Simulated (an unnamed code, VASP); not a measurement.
## One calculation of AlBiF2, two programs

```xyz
4
Lattice="4.7478 0.0000 0.0000 -2.3739 4.1117 0.0000 0.0000 0.0000 33.2533" Properties=species:S:1:pos:R:3 pbc="T T T"
Al    0.0000    2.7411   16.3378
Bi    2.3739    1.3706   15.7072
F     0.0000    2.7411   18.0165
F     2.3739    1.3706   13.6686
```

The cell was built by a generator and needn't be a form met in nature.

Alike in both runs: functional PBE; dispersion D3(BJ); k mesh 9 × 9 × 1; occupations gaussian, width 0.02 eV; no spin polarisation.

The unnamed code relaxed the structure, and its values are those at the end. VASP's run is a single point on that final structure, the one shown.

```csv
,VASP,unnamed code
version,VASP 6.6.1,unnamed code
potentials or method,"VASP PAW PBE potentials, release 64 (Al, Bi_d, F)","scalar-relativistic, plane waves, PAW"
plane-wave cutoff (eV),520,420
valence electrons in the cell,32,32
```

```tsv
	VASP	unnamed code	unnamed code less VASP
gap on the k mesh at the Fermi level (eV)	0.33	0.34	+0.012
least direct gap on the mesh (eV)	0.33	0.34	+0.012
rms of the force components (eV/Å)	0.073	0.002	-0.0710
```

Caveats: spin-orbit coupling is left out, which as a rule narrows the gap of such compounds by several tenths of an eV. Expect the measured gap to be larger: semilocal functionals such as PBE lack the derivative discontinuity.
